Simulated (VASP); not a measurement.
All values below come from SCAN meta-GGA, VASP's PBE PAW potentials (set 64) (plane waves; VASP).

A VASP calculation is set up with these files.

File POSCAR:
```
LiI
1
    0.0000000000     2.9850076084     2.9850076084
    2.9850076084     0.0000000000     2.9850076084
    2.9850076084     2.9850076084     0.0000000000
Li I
1 1
Direct
  0.0000000000   0.0000000000   0.0000000000
  0.5000000000   0.5000000000   0.5000000000
```

### KPOINTS
```
Automatic mesh
0
gamma
9 9 9
0 0 0
```

KPOINTS_OPT:
```
k-points along high-symmetry lines
10
Line-mode
Reciprocal
  0.000000   0.000000   0.000000 ! GAMMA
  0.500000   0.000000   0.500000 ! X

  0.500000   0.000000   0.500000 ! X
  0.625000   0.250000   0.625000 ! U

  0.375000   0.375000   0.750000 ! K
  0.000000   0.000000   0.000000 ! GAMMA

  0.000000   0.000000   0.000000 ! GAMMA
  0.500000   0.500000   0.500000 ! L

  0.500000   0.500000   0.500000 ! L
  0.500000   0.250000   0.750000 ! W

  0.500000   0.250000   0.750000 ! W
  0.500000   0.000000   0.500000 ! X
```

INCAR:
```
! general
SYSTEM   =  LiI
PREC     =  Accurate
ENCUT    =  520   ! plane-wave cut-off (eV)
LREAL    =  F   ! projection in real space or not
LASPH    =  T   ! aspherical one-centre terms

! electronic loop
EDIFF    =  1E-7   ! SCF stop (eV)
NELM     =  100   ! most electronic steps
ALGO     =  Normal   ! blocked Davidson
LMAXMIX  =  4
LMIXTAU  =  T

! smearing
ISMEAR   =  -5

! functional
METAGGA  =  SCAN

! ions
ISIF     =  2

! output
LWAVE    =  F
LCHARG   =  F
LORBIT   =  11
NEDOS    =  601   ! DOS grid
```

POTCAR, in this order: Li_sv I (PBE.64 set). Program: vasp_std.

### Question
What will the output report for the number of irreducible k-points (NKPTS), largest plane-wave count, number of space-group operations, FFT grid (NGX, NGY, NGZ)?

### Answer

* **number of irreducible k-points (NKPTS)**: 35
* **largest plane-wave count**: 1459
* **number of space-group operations**: 48
* **FFT grid (NGX, NGY, NGZ)**: 32 × 32 × 32

The compound is LiI in the rock salt structure. It was relaxed first.
